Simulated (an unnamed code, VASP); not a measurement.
# MoS2: VASP beside the unnamed code, part 2 of 3

Wanted: the spread between two codes on one cell, functional and k mesh. The cell is taken from a series of runs on this material, whose earlier steps may have relaxed, scaled, displaced or heated it; both programs get it as it stands.

VASP 6.6.1 and the unnamed code.

So far: Set-up; the unnamed code: zone-centre phonons, PBEsol, pair 1.

## (3) VASP: zone-centre phonons, PBEsol, pair 1

Level of this step: PBEsol, no spin polarisation; plane waves and PAW (Mo_sv, S) (VASP).

The same cell, functional, mesh and smearing now go to VASP, with its own data sets.

Lines of VASP's logs that name or quote its potential files are left out.

INCAR

```
SYSTEM = MoS2
PREC = Accurate
ENCUT = 500
EDIFF = 1E-08
NELM = 120
ISMEAR = 1
SIGMA = 0.2
LREAL = .FALSE.
ALGO = Normal
GGA = PS
NBANDS = 19
LASPH = .TRUE.
LORBIT = 11
LWAVE = .FALSE.
LCHARG = .FALSE.
ISIF = 2
IBRION = 8
GGA_COMPAT = .FALSE.
NELMDL = -8
KPAR = 2
```

POSCAR

```
MoS2
1.0
    3.1120395930      0.0000000000      0.0000000000
   -1.5560197965      2.6681542917      0.0000000000
    0.0000000000      0.0000000000     29.5040000000
Mo S
1 2
Direct
    0.0000000000      0.0000000000      0.3389370933
    0.3344962006      0.6689924012      0.3936665112
    0.6655037994      0.3310075988      0.2842076754
```

KPOINTS

```
Automatic mesh
0
Gamma
15 15 1
0 0 0
```

PAW data sets: Mo_sv and S (PBE family, release 64).

Started as:

```
> mpirun -np 2 vasp_std
```

Numbers of over 12 decimals in the logs are rounded to 6 here.

Output:

```text
[banner, memory and clock lines left out]
running    2 mpi-ranks, on    1 nodes
 distrk:  each k-point on    1 cores,    2 groups
 distr:  one band on    1 cores,    1 groups

 POSCAR found type information on POSCAR MoS
 POSCAR found :  2 types and       3 ions
|                                                                             |
|               ----> ADVICE to this user running VASP <----                  |
|                                                                             |
|     You enforced a specific xc type in the INCAR file but a different       |
|     [... a line on the potential file left out ...]
|     I HOPE YOU KNOW WHAT YOU ARE DOING!                                     |
|                                                                             |

 LDA part: xc-table for (Slater+PW92), standard interpolation
 POSCAR, INCAR and KPOINTS ok, starting setup
 FFT: planning ... GRIDC
 FFT: planning ... GRID_SOFT
 FFT: planning ... GRID
 WAVECAR not read
 entering main loop
       N       E                     dE             d eps       ncg     rms          rms(c)
DAV:   1     0.147719301902E+03    0.14772E+03   -0.12865E+04  3440   0.101E+03
DAV:   2    -0.114599329113E+02   -0.15918E+03   -0.15607E+03  3438   0.217E+02
DAV:   3    -0.238867563064E+02   -0.12427E+02   -0.12311E+02  3294   0.557E+01
DAV:   4    -0.240518169685E+02   -0.16506E+00   -0.16301E+00  3312   0.709E+00
DAV:   5    -0.240552570716E+02   -0.34401E-02   -0.34348E-02  3265   0.983E-01
DAV:   6    -0.240553811035E+02   -0.12403E-03   -0.12403E-03  3350   0.171E-01
DAV:   7    -0.240553873029E+02   -0.61994E-05   -0.61996E-05  3320   0.338E-02
DAV:   8    -0.240553876157E+02   -0.31277E-06   -0.31252E-06  3401   0.708E-03    0.252E+01
DAV:   9    -0.231560813670E+02    0.89931E+00   -0.14268E+01  2547   0.212E+01    0.951E+00
DAV:  10    -0.230925917909E+02    0.63490E-01   -0.11801E+01  2565   0.176E+01    0.725E+00
DAV:  11    -0.225673741302E+02    0.52522E+00   -0.29098E+00  2554   0.901E+00    0.177E+00
DAV:  12    -0.225736542622E+02   -0.62801E-02   -0.89721E-02  2924   0.180E+00    0.994E-01
DAV:  13    -0.225657140604E+02    0.79402E-02   -0.42131E-02  2741   0.117E+00    0.182E-01
DAV:  14    -0.225654626314E+02    0.25143E-03   -0.14471E-03  3000   0.237E-01    0.695E-02
[...]
DAV:  23    -0.225658361903E+02   -0.11428E-04   -0.42284E-07  2791   0.212E-03    0.246E-04
DAV:  24    -0.225658398036E+02   -0.36133E-05   -0.66246E-08  2920   0.782E-04    0.258E-04
DAV:  25    -0.225658418641E+02   -0.20605E-05   -0.37702E-08  2643   0.648E-04    0.950E-05
DAV:  26    -0.225658425264E+02   -0.66224E-06   -0.62471E-09  2454   0.280E-04    0.497E-05
DAV:  27    -0.225658428070E+02   -0.28062E-06   -0.10806E-09  2064   0.129E-04    0.238E-05
DAV:  28    -0.225658428806E+02   -0.73607E-07    0.30895E-10  1996   0.601E-05    0.103E-05
DAV:  29    -0.225658428962E+02   -0.15628E-07    0.55086E-10  1775   0.302E-05    0.457E-06
DAV:  30    -0.225658428986E+02   -0.24324E-08    0.62575E-10  1588   0.130E-05
   1 F= -.22565843E+02 E0= -.22565822E+02  d E =-.635849E-04
 Linear response reoptimize wavefunctions to high precision
DAV:   1    -0.225658429002E+02   -0.15971E-08    0.62206E-10  1812   0.106E-05
DAV:   2    -0.225658429002E+02   -0.36380E-11    0.62814E-10  1582   0.314E-06
 Linear response DOF=           6
 Linear response progress:
  Degree of freedom:   1/  6
       N       E                     dE             d eps       ncg     rms          rms(c)
RMM:   1    -0.768413722947E+00   -0.76841E+00    0.35855E+00  2632   0.205E+01
RMM:   2    -0.565017179828E+00    0.20340E+00   -0.27787E-01  3661   0.367E+00    0.136E-01
RMM:   3    -0.564512123698E+00    0.50506E-03   -0.62203E-03  4827   0.507E-01    0.703E-02
RMM:   4    -0.563515175868E+00    0.99695E-03   -0.66988E-04  5349   0.165E-01    0.264E-02
RMM:   5    -0.563318851300E+00    0.19632E-03   -0.10735E-04  5597   0.525E-02    0.692E-03
RMM:   6    -0.563352364961E+00   -0.33514E-04   -0.10090E-05  5177   0.179E-02    0.378E-03
RMM:   7    -0.563369127421E+00   -0.16762E-04   -0.15803E-05  5130   0.809E-03    0.153E-03
[...]
RMM:  10    -0.561461545930E+00    0.18154E-07   -0.63309E-08  5696   0.883E-04    0.963E-05
RMM:  11    -0.561463232844E+00   -0.16869E-05   -0.30756E-07  5173   0.540E-04    0.226E-05
RMM:  12    -0.561463314016E+00   -0.81172E-07    0.36110E-07  5831   0.287E-04    0.138E-05
RMM:  13    -0.561463570462E+00   -0.25645E-06   -0.26508E-07  5496   0.181E-04    0.586E-06
RMM:  14    -0.561463639680E+00   -0.69218E-07   -0.18992E-08  5893   0.116E-04    0.563E-06
RMM:  15    -0.561463812573E+00   -0.17289E-06   -0.29307E-07  5159   0.881E-05    0.140E-06
RMM:  16    -0.561463799009E+00    0.13563E-07   -0.43595E-08  5532   0.623E-05    0.150E-06
RMM:  17    -0.561463826775E+00   -0.27766E-07    0.39045E-08  5507   0.511E-05    0.919E-07
RMM:  18    -0.561463856217E+00   -0.29442E-07   -0.39001E-08  5444   0.450E-05    0.184E-07
RMM:  19    -0.561463849591E+00    0.66258E-08    0.43624E-09  3861   0.403E-05    0.547E-07
 first order change of Fermi-energy   0.32297E-02
 force on displaced ion       1 direction 2 :   0.000  -8.987  -0.172
 Linear response progress:
  Degree of freedom:   3/  6
[...]
RMM:  22    -0.767475406403E+00   -0.16239E-07   -0.19333E-07  5465   0.373E-05    0.634E-07
RMM:  23    -0.767475402088E+00    0.43151E-08   -0.19401E-07  4474   0.349E-05    0.235E-07
RMM:  24    -0.767475403231E+00   -0.11428E-08   -0.19584E-07  4312   0.337E-05    0.282E-07
RMM:  25    -0.767475401139E+00    0.20924E-08   -0.23278E-07  3542   0.328E-05    0.169E-07
RMM:  26    -0.767475401231E+00   -0.92069E-10   -0.18483E-07  3668   0.326E-05    0.934E-08
 first order change of Fermi-energy   0.95868E-03
 force on displaced ion       1 direction 3 :  -0.000  -0.172 -22.744
 Linear response progress:
  Degree of freedom:   4/  6
       N       E                     dE             d eps       ncg     rms          rms(c)
RMM:   1    -0.102837662566E+00   -0.10284E+00   -0.12390E-01 10612   0.174E+00
RMM:   2    -0.897487313336E-01    0.13089E-01   -0.11670E-02  7236   0.550E-01    0.115E-01
RMM:   3    -0.901473263921E-01   -0.39860E-03   -0.52810E-04  7198   0.123E-01    0.642E-02
RMM:   4    -0.904324763511E-01   -0.28515E-03   -0.90437E-05  7399   0.511E-02    0.127E-02
RMM:   5    -0.904123761578E-01    0.20100E-04   -0.39643E-06  7759   0.119E-02    0.566E-03
RMM:   6    -0.903929593982E-01    0.19417E-04   -0.36000E-07  7508   0.429E-03    0.228E-03
RMM:   7    -0.903957821307E-01   -0.28227E-05    0.93718E-08  7142   0.166E-03    0.142E-03
RMM:   8    -0.904030230416E-01   -0.72409E-05   -0.11656E-07  7096   0.112E-03    0.371E-04
RMM:   9    -0.904027410577E-01    0.28198E-06    0.64665E-08  8247   0.295E-04    0.146E-04
RMM:  10    -0.904019777777E-01    0.76328E-06    0.73046E-08  7435   0.113E-04    0.266E-05
RMM:  11    -0.904020870363E-01   -0.10926E-06    0.59685E-08  8303   0.569E-05    0.785E-06
RMM:  12    -0.904021398557E-01   -0.52819E-07    0.83453E-08  8144   0.351E-05    0.389E-06
RMM:  13    -0.904021565339E-01   -0.16678E-07    0.90933E-08  7824   0.297E-05    0.145E-06
RMM:  14    -0.904021535552E-01    0.29787E-08    0.56078E-08  6995   0.273E-05    0.438E-07
 first order change of Fermi-energy  -0.50280E-03
 force on displaced ion       2 direction 1 :  -6.206   0.010  -0.003
 Linear response progress:
  Degree of freedom:   5/  6
       N       E                     dE             d eps       ncg     rms          rms(c)
RMM:   1    -0.102486693375E+00   -0.10249E+00   -0.12592E-01  5975   0.174E+00
RMM:   2    -0.892703206483E-01    0.13216E-01   -0.11850E-02  4054   0.554E-01    0.114E-01
RMM:   3    -0.896719128190E-01   -0.40159E-03   -0.56087E-04  4045   0.125E-01    0.638E-02
RMM:   4    -0.899586694495E-01   -0.28676E-03   -0.87539E-05  4204   0.510E-02    0.128E-02
RMM:   5    -0.899412243028E-01    0.17445E-04   -0.47550E-06  4253   0.138E-02    0.787E-03
RMM:   6    -0.899262518210E-01    0.14972E-04   -0.27476E-06  3966   0.709E-03    0.335E-03
RMM:   7    -0.899201581352E-01    0.60937E-05    0.33031E-08  4357   0.270E-03    0.148E-03
RMM:   8    -0.899275605155E-01   -0.74024E-05    0.13035E-07  4097   0.115E-03    0.517E-04
RMM:   9    -0.899291556648E-01   -0.15951E-05    0.15771E-07  4614   0.475E-04    0.118E-04
RMM:  10    -0.899286632668E-01    0.49240E-06    0.14666E-07  4341   0.123E-04    0.566E-05
RMM:  11    -0.899283081479E-01    0.35512E-06    0.12895E-07  4314   0.830E-05    0.142E-05
RMM:  12    -0.899283891921E-01   -0.81044E-07    0.22285E-07  4631   0.422E-05    0.453E-06
RMM:  13    -0.899283956066E-01   -0.64145E-08    0.22737E-07  4633   0.295E-05    0.121E-06
RMM:  14    -0.899283964193E-01   -0.81266E-09    0.20818E-07  3855   0.256E-05    0.590E-07
RMM:  15    -0.899283927001E-01    0.37192E-08    0.20535E-07  3400   0.251E-05    0.285E-07
RMM:  16    -0.899283944879E-01   -0.17878E-08    0.19355E-07  3346   0.250E-05    0.270E-07
RMM:  17    -0.899283950941E-01   -0.60622E-09    0.19601E-07  3497   0.251E-05    0.160E-07
RMM:  18    -0.899283946699E-01    0.42422E-09    0.21550E-07  2951   0.247E-05    0.100E-07
RMM:  19    -0.899283941677E-01    0.50213E-09    0.18022E-07  2868   0.247E-05    0.531E-08
 first order change of Fermi-energy  -0.16231E-01
 force on displaced ion       2 direction 2 :   0.000  -6.367  -0.096
 Linear response progress:
  Degree of freedom:   6/  6
       N       E                     dE             d eps       ncg     rms          rms(c)
RMM:   1    -0.178439032808E+00   -0.17844E+00   -0.12749E-01  6114   0.189E+00
RMM:   2    -0.160326999821E+00    0.18112E-01   -0.14909E-02  4058   0.627E-01    0.370E-01
RMM:   3    -0.160493912426E+00   -0.16691E-03   -0.97511E-04  3908   0.179E-01    0.261E-01
RMM:   4    -0.160908158618E+00   -0.41425E-03   -0.72222E-04  3782   0.154E-01    0.888E-02
RMM:   5    -0.160665602196E+00    0.24256E-03   -0.36150E-04  3777   0.112E-01    0.368E-02
RMM:   6    -0.160677486476E+00   -0.11884E-04   -0.19120E-05  4032   0.269E-02    0.863E-03
RMM:   7    -0.160673546511E+00    0.39400E-05   -0.68842E-07  4357   0.761E-03    0.428E-03
RMM:   8    -0.160673872263E+00   -0.32575E-06    0.10086E-06  4316   0.162E-03    0.205E-03
RMM:   9    -0.160676415354E+00   -0.25431E-05    0.11054E-06  4268   0.808E-04    0.811E-04
RMM:  10    -0.160677615286E+00   -0.11999E-05    0.11435E-06  4451   0.368E-04    0.215E-04
RMM:  11    -0.160677645056E+00   -0.29770E-07    0.10983E-06  4162   0.212E-04    0.345E-05
RMM:  12    -0.160677925041E+00   -0.27998E-06    0.11415E-06  4326   0.892E-05    0.271E-05
RMM:  13    -0.160678632934E+00   -0.70789E-06    0.12730E-06  4432   0.124E-04    0.364E-05
RMM:  14    -0.160678709836E+00   -0.76902E-07    0.10807E-06  4351   0.651E-05    0.175E-05
[...]
RMM:  18    -0.160678929139E+00    0.14054E-07    0.11350E-06  4529   0.463E-05    0.285E-06
RMM:  19    -0.160678928435E+00    0.70435E-09    0.11778E-06  4107   0.416E-05    0.123E-06
RMM:  20    -0.160678926765E+00    0.16695E-08    0.11931E-06  4052   0.409E-05    0.731E-07
RMM:  21    -0.160678927342E+00   -0.57703E-09    0.12150E-06  3867   0.391E-05    0.404E-07
RMM:  22    -0.160678927012E+00    0.33005E-09    0.10975E-06  3730   0.388E-05    0.589E-07
RMM:  23    -0.160678926773E+00    0.23889E-09    0.12535E-06  3786   0.388E-05    0.138E-07
RMM:  24    -0.160678927461E+00   -0.68725E-09    0.11325E-06  3163   0.383E-05    0.498E-07
RMM:  25    -0.160678926392E+00    0.10688E-08    0.12867E-06  2960   0.382E-05    0.831E-08
 first order change of Fermi-energy  -0.61614E+00
 force on displaced ion       2 direction 3 :   0.000  -0.086 -13.685
 Linear response finished
```

Hardware: 2 MPI ranks of AMD EPYC 9R45 (Zen 5), shared host.

Parts of OUTCAR (step 3):

```text
ion  position               nearest neighbor table
   1  0.000  0.000  0.339-   3 2.41   2 2.41   3 2.41   3 2.41   2 2.41   2 2.41
   2  0.334  0.669  0.394-   1 2.41   1 2.41   1 2.41
   3  0.666  0.331  0.284-   1 2.41   1 2.41   1 2.41

  LATTYP: Found a base centered orthorhombic cell.
 ALAT       =     3.1120395930
 B/A-ratio  =     1.7147302995
 C/A-ratio  =     9.4805991757

 Subroutine GETGRP returns: Found  4 space group operations
 (whereof  2 operations were pure point group operations)

The static configuration has the point symmetry C_1h.
 The point group associated with its full space group is C_2h.

 Found     64 irreducible k-points:

   k-points           NKPTS =     64   k-points in BZ     NKDIM =     64   number of bands    NBANDS=     19

   dimension x,y,z NGX =    24 NGY =   24 NGZ =  216
   dimension x,y,z NGXF=    48 NGYF=   48 NGZF=  432

   ENCUT  =  500.0 eV  36.75 Ry    6.06 a.u.   5.67  5.63 53.79*2*pi/ulx,y,z

   NELECT =      26.0000    total number of electrons

 k-points in reciprocal lattice and weights: Automatic mesh
   0.00000000  0.00000000  0.00000000       0.004
   0.06666667  0.00000000  0.00000000       0.018
   0.13333333  0.00000000  0.00000000       0.018
   0.20000000  0.00000000  0.00000000       0.018
   0.26666667  0.00000000  0.00000000       0.018
   0.33333333 -0.00000000  0.00000000       0.018
   0.40000000  0.00000000  0.00000000       0.018
   0.46666667  0.00000000  0.00000000       0.018
   0.00000000  0.06666667  0.00000000       0.009
[...]
0.00000000  0.46666667  0.00000000       0.009
   0.06666667  0.46666667  0.00000000       0.009

 average (electrostatic) potential at core
       1 -84.4720       2 -94.4763       3 -94.4763

  Total       -0.0595727      0.5848069     -0.0138174      0.0000000     -0.0001309      0.0000000
  in kB       -0.3896020      3.8246010     -0.0903649      0.0000000     -0.0008562      0.0000000
  external PRESSURE =       1.1148780 kB  Pullay stress =       0.0000000 kB

  energy-cutoff  :      500.00
  volume of cell :      244.98
      direct lattice vectors                 reciprocal lattice vectors
     3.112039593  0.000000000  0.000000000     0.321332673  0.187395460  0.000000000
    -1.556019796  2.668154292  0.000000000     0.000000000  0.374790919  0.000000000
     0.000000000  0.000000000 29.504000000     0.000000000  0.000000000  0.033893709

 POSITION                                       TOTAL-FORCE (eV/Angst)
 -----------------------------------------------------------------------------------
      0.00000      0.00000     10.00000         0.000000      0.000000      0.000000
      0.00000      1.78497     11.61474        -0.000000      0.000007      0.003062
      1.55602      0.88318      8.38526        -0.000000     -0.000007     -0.003062
 -----------------------------------------------------------------------------------
    total drift:                               -0.000000     -0.000000      0.000000

 Eigenvectors and eigenvalues of the dynamical matrix
 ----------------------------------------------------

   1 f  =   12.020988 THz    75.530096 2PiTHz  400.977005 cm-1    49.714790 meV
             X         Y         Z           dx          dy          dz
      0.000000  0.000000 10.000000    -0.000000   -0.007898   -0.633190
      0.000000  1.784975 11.614737    -0.000000    0.006881    0.547226
      1.556020  0.883179  8.385263     0.000000    0.006881    0.547226

   2 f  =   11.048188 THz    69.417812 2PiTHz  368.527881 cm-1    45.691613 meV
             X         Y         Z           dx          dy          dz
      0.000000  0.000000 10.000000    -0.000000   -0.000000    0.000000
      0.000000  1.784975 11.614737    -0.000000    0.008675    0.707054
      1.556020  0.883179  8.385263     0.000000   -0.008675   -0.707054

   3 f  =    7.928800 THz    49.818121 2PiTHz  264.476307 cm-1    32.790868 meV
             X         Y         Z           dx          dy          dz
      0.000000  0.000000 10.000000     0.000000   -0.000000    0.000000
      0.000000  1.784975 11.614737     0.000000    0.707054   -0.008675
      1.556020  0.883179  8.385263    -0.000000   -0.707054    0.008675

   4 f  =    7.890424 THz    49.576998 2PiTHz  263.196224 cm-1    32.632158 meV
             X         Y         Z           dx          dy          dz
      0.000000  0.000000 10.000000    -0.000000   -0.000000    0.000000
      0.000000  1.784975 11.614737    -0.707107    0.000000   -0.000000
      1.556020  0.883179  8.385263     0.707107   -0.000000    0.000000

   5 f  =    7.553424 THz    47.459564 2PiTHz  251.955114 cm-1    31.238439 meV
             X         Y         Z           dx          dy          dz
      0.000000  0.000000 10.000000    -0.000000   -0.633311    0.007873
      0.000000  1.784975 11.614737     0.000000    0.547156   -0.006896
      1.556020  0.883179  8.385263     0.000000    0.547156   -0.006896

   6 f  =    7.353880 THz    46.205792 2PiTHz  245.299041 cm-1    30.413191 meV
             X         Y         Z           dx          dy          dz
      0.000000  0.000000 10.000000    -0.633899    0.000000    0.000000
      0.000000  1.784975 11.614737     0.546888   -0.000000   -0.000000
      1.556020  0.883179  8.385263     0.546888   -0.000000    0.000000

   7 f/i=    0.003898 THz     0.024491 2PiTHz    0.130021 cm-1     0.016120 meV
             X         Y         Z           dx          dy          dz
      0.000000  0.000000 10.000000     0.000000   -0.773845   -0.004337
      0.000000  1.784975 11.614737     0.000000   -0.447847   -0.002462
      1.556020  0.883179  8.385263     0.000000   -0.447847   -0.002462

   8 f/i=    0.004302 THz     0.027032 2PiTHz    0.143509 cm-1     0.017793 meV
             X         Y         Z           dx          dy          dz
      0.000000  0.000000 10.000000    -0.000000    0.004356   -0.773944
      0.000000  1.784975 11.614737    -0.000000    0.002446   -0.447761
      1.556020  0.883179  8.385263    -0.000000    0.002446   -0.447761

   9 f/i=    0.008877 THz     0.055773 2PiTHz    0.296089 cm-1     0.036710 meV
             X         Y         Z           dx          dy          dz
      0.000000  0.000000 10.000000     0.773416    0.000000   -0.000000
      0.000000  1.784975 11.614737     0.448234    0.000000   -0.000000
      1.556020  0.883179  8.385263     0.448234    0.000000   -0.000000

 ELASTIC MODULI CONTR FROM IONIC RELAXATION (kBar)
 Direction    XX          YY          ZZ          XY          YZ          ZX
 --------------------------------------------------------------------------------
 XX        -181.7900    -96.8066   -278.6465      0.0000    105.9160     -0.0000
 YY         -96.8066   -171.6579   -269.2788     -0.0000   -108.1525      0.0000
 ZZ        -278.6465   -269.2788   -548.7948      0.0000     -3.2866     -0.0000
 XY           0.0000     -0.0000      0.0000    -43.5148     -0.0000    102.8420
 YZ         105.9160   -108.1525     -3.2866     -0.0000   -287.1619      0.0000
 ZX          -0.0000      0.0000     -0.0000    102.8420      0.0000   -243.0550
 --------------------------------------------------------------------------------
```

This run has no spin polarisation, so a moment on Mo, if there is one, isn't seen.

## (4) Comparison

Known differences besides the potentials themselves: the unnamed code cuts the interaction across the vacuum, VASP repeats the sheet without a dipole correction; the cutoff is 420 eV in the unnamed code and 500 eV in VASP; the unnamed code makes its cores anew for this functional, VASP keeps those of its PBE data sets. Total energies have different zeros and are not compared.

The two programs side by side:

```
             quantity  unnamed  VASP  difference
optical mode 1 (cm⁻¹)   245.4  245.3     +0.02 %
optical mode 2 (cm⁻¹)   252.1  252.0     +0.07 %
optical mode 3 (cm⁻¹)   263.6  263.2     +0.13 %
optical mode 4 (cm⁻¹)   264.7  264.5     +0.09 %
optical mode 5 (cm⁻¹)   369.2  368.5     +0.19 %
optical mode 6 (cm⁻¹)   400.8  401.0     -0.04 %
```

Modes are paired by rising frequency, not by their patterns, so a pair may set unlike modes beside each other; they are those without the splitting of longitudinal modes. Where the cell holds vacuum, a pressure given here is an average over it and none of the material.

[end of part 2 of 3]

[Lines on the potential files, build, host, timing and source positions are cut from VASP's logs without a mark.]

[Logs are printed without paths, hosts, clocks, repeated set-up lines and the standing remarks that a program may print on its own settings, such as how far it seeks lower states.]

[Hosts, paths, dates, database ids (printed as entryN), source tags and the programs' standing remarks are cut or masked in the printed files.]

[VASP runs that did not converge can be left out without a line of their own.]
